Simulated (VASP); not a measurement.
Method: PBE GGA with spin-orbit coupling, VASP's PBE PAW potentials (set 64) (plane waves; VASP).

VASP ran on this input.

### KPOINTS_OPT
```
k-points along high-symmetry lines
5
Line-mode
Reciprocal
  0.000000   0.000000   0.000000 ! GAMMA
  0.000000   0.500000   0.000000 ! X

  0.000000   0.500000   0.000000 ! X
  0.500000   0.500000   0.000000 ! M

  0.500000   0.500000   0.000000 ! M
  0.000000   0.000000   0.000000 ! GAMMA

  0.000000   0.000000   0.000000 ! GAMMA
  0.000000   0.000000   0.500000 ! Z

  0.000000   0.000000   0.500000 ! Z
  0.000000   0.500000   0.500000 ! R

  0.000000   0.500000   0.500000 ! R
  0.500000   0.500000   0.500000 ! A

  0.500000   0.500000   0.500000 ! A
  0.000000   0.000000   0.500000 ! Z

  0.000000   0.500000   0.000000 ! X
  0.000000   0.500000   0.500000 ! R

  0.500000   0.500000   0.000000 ! M
  0.500000   0.500000   0.500000 ! A
```

POSCAR:
```
PbO2
1
    5.0687934915    -0.0000000000     0.0000000000
   -0.0000000000     5.0687934915     0.0000000000
    0.0000000000     0.0000000000     3.4552715644
Pb O
2 4
Direct
  1.0000000000   0.0000000000   0.0000000000
  0.5000000000   0.5000000000   0.5000000000
  0.3077796410   0.3077796410   0.0000000000
  0.8077796410   0.1922203590   0.5000000000
  0.1922203590   0.8077796410   0.5000000000
  0.6922203590   0.6922203590   1.0000000000
```

File KPOINTS:
```
Automatic mesh
0
Gamma
4 4 6
0 0 0
```

INCAR:
```
LCHARG = .FALSE.
SYSTEM = PbO2
LSORBIT = .TRUE.
LMAXMIX = 4   # l cut-off of mixed one-centre charges
NELM = 100   # most electronic steps
GGA_COMPAT = .FALSE.
ENCUT = 520
LASPH = .TRUE.   # aspherical one-centre terms
MAGMOM = 0 0 0 0 0 0 0 0 0 0 0 0 0 0 0 0 0 0
GGA = PE
SIGMA = 0.05   # width (eV)
LWAVE = .FALSE.
ALGO = Normal   # blocked Davidson
ISMEAR = 0   # Gaussian
PREC = Accurate
EDIFF = 1E-6   # SCF stop (eV)
LREAL = .FALSE.   # projection in real space or not
```

POTCAR, in this order: Pb_d O (PBE.64 set). Program: vasp_ncl.

Task: What will the output report for the number of irreducible k-points (NKPTS), number of bands (NBANDS), largest plane-wave count, number of space-group operations, FFT grid (NGX, NGY, NGZ)?

Result: 
```yaml
number of irreducible k-points (NKPTS): 24
number of bands (NBANDS): 62
largest_plane_wave_count: 4834
number_of_space_group_operations: 16
FFT grid (NGX, NGY, NGZ): 40 × 40 × 28
```

The compound is PbO2 in the rutile structure. It was relaxed first, which changed the volume by +6 %. The k-mesh is coarse (spacing up to 0.31 per Å, 2π included).
